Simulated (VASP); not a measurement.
Calculation: PBE GGA, VASP's PBE PAW potentials (set 64) (plane waves; VASP).

A VASP calculation is set up with these files.

**KPOINTS**
```
Automatic mesh
0
Gamma
9 9 9
0 0 0
```

**INCAR**
```
ALGO=Normal
EDIFF=1E-6
ENCUT=800
GGA=PE
ISIF=2
ISMEAR=0
LASPH=.TRUE.
LCHARG=.FALSE.
LMAXMIX=6
LREAL=.FALSE.
LWAVE=.FALSE.
NELM=100
PREC=Accurate
SIGMA=0.1
SYSTEM=TaN
```

**POSCAR**
```
TaN
1.0
  0.0000000000   2.2345440000   2.2345440000
  2.2345440000   0.0000000000   2.2345440000
  2.2345440000   2.2345440000   0.0000000000
Ta N
1 1
Cartesian
  2.2345440000   2.2345440000   2.2345440000
  0.0000000000   0.0000000000   0.0000000000
```

POTCAR, in this order: Ta_pv N (PBE.64 set). Program: vasp_std.

The run wrote:

**OUTCAR**
```
 ion  position               nearest neighbor table
   1  0.500  0.500  0.500-   2 2.23   2 2.23   2 2.23   2 2.23   2 2.23   2 2.23
   2  0.000  0.000  0.000-   1 2.23   1 2.23   1 2.23   1 2.23   1 2.23   1 2.23
  LATTYP: Found a face centered cubic cell.
 ALAT       =     4.4690880000
 Subroutine PRICEL returns:
 Original cell was already a primitive cell.
 Subroutine GETGRP returns: Found 48 space group operations
The static configuration has the point symmetry O_h .
The dynamic configuration has the point symmetry O_h .
 Subroutine INISYM returns: Found 48 space group operations
 Subroutine IBZKPT returns following result:
 Found     35 irreducible k-points:

 Following reciprocal coordinates:
            Coordinates               Weight
  0.000000  0.000000  0.000000      1.000000
  0.111111  0.000000  0.000000      8.000000
  0.222222  0.000000  0.000000      8.000000
  0.333333  0.000000  0.000000      8.000000
  0.444444  0.000000  0.000000      8.000000
  0.111111  0.111111  0.000000      6.000000
  0.222222  0.111111  0.000000     24.000000
  0.333333  0.111111  0.000000     24.000000
  0.444444  0.111111  0.000000     24.000000
...
```

File OSZICAR:
```
       N       E                     dE             d eps       ncg     rms          rms(c)
DAV:   1     0.115205089088E+03    0.11521E+03   -0.11812E+04   840   0.193E+03
DAV:   2    -0.192769086744E+02   -0.13448E+03   -0.12778E+03   928   0.440E+02
DAV:   3    -0.247382862319E+02   -0.54614E+01   -0.52560E+01  1108   0.831E+01
DAV:   4    -0.248542960467E+02   -0.11601E+00   -0.11502E+00   964   0.112E+01
DAV:   5    -0.248563820702E+02   -0.20860E-02   -0.20848E-02  1128   0.125E+00    0.222E+01
DAV:   6    -0.219567118223E+02    0.28997E+01   -0.12946E+01  1088   0.360E+01    0.921E+00
DAV:   7    -0.218494141599E+02    0.10730E+00   -0.53822E-01   928   0.717E+00    0.634E+00
DAV:   8    -0.218222293908E+02    0.27185E-01   -0.18575E-01  1012   0.476E+00    0.128E+00
DAV:   9    -0.218154635031E+02    0.67659E-02   -0.32171E-02  1016   0.166E+00    0.430E-01
DAV:  10    -0.218153699144E+02    0.93589E-04   -0.23648E-03   988   0.493E-01    0.195E-01
DAV:  11    -0.218152565962E+02    0.11332E-03   -0.25733E-04  1020   0.153E-01    0.211E-02
DAV:  12    -0.218152561015E+02    0.49477E-06   -0.16486E-05   972   0.387E-02    0.402E-03
DAV:  13    -0.218152557412E+02    0.36023E-06   -0.46551E-07   516   0.714E-03
   1 F= -.21815256E+02 E0= -.21812551E+02  d E =-.540861E-02
```

### OUTCAR
```
------------------------ aborting loop because EDIFF is reached ----------------------------------------
  FORCE on cell =-STRESS in cart. coord.  units (eV):
  Direction    XX          YY          ZZ          XY          YZ          ZX
  --------------------------------------------------------------------------------------
  Total       -1.4057295     -1.4057295     -1.4057295      0.0000000      0.0000000      0.0000000
  in kB     -100.9289139   -100.9289139   -100.9289139      0.0000000      0.0000000      0.0000000
  external PRESSURE =    -100.9289139 kB  Pullay stress =       0.0000000 kB
  volume of cell :       22.31
      direct lattice vectors                 reciprocal lattice vectors
     0.000000000  2.234544000  2.234544000    -0.223759299  0.223759299  0.223759299
     2.234544000  0.000000000  2.234544000     0.223759299 -0.223759299  0.223759299
     2.234544000  2.234544000  0.000000000     0.223759299  0.223759299 -0.223759299
 POSITION                                       TOTAL-FORCE (eV/Angst)
 -----------------------------------------------------------------------------------
      2.23454      2.23454      2.23454         0.000000      0.000000      0.000000
      0.00000      0.00000      0.00000         0.000000      0.000000      0.000000
 -----------------------------------------------------------------------------------
    total drift:                               -0.000000     -0.000000      0.000000
  FREE ENERGIE OF THE ION-ELECTRON SYSTEM (eV)
  ---------------------------------------------------
  free  energy   TOTEN  =       -21.8152557412 eV

  energy  without entropy=      -21.8098471343  energy(sigma->0) =      -21.81255144
```
(Selected blocks of OUTCAR.)

The structure comes from a computed database's TaN entry; how it stands against other phases isn't given here. The rock-salt cell was scaled from that entry's and not relaxed, so the pressure is that of a strained cell, not of TaN at equilibrium. The run is one of a series of settings (ENCUT = 800 against the base run), some of them coarse on purpose.
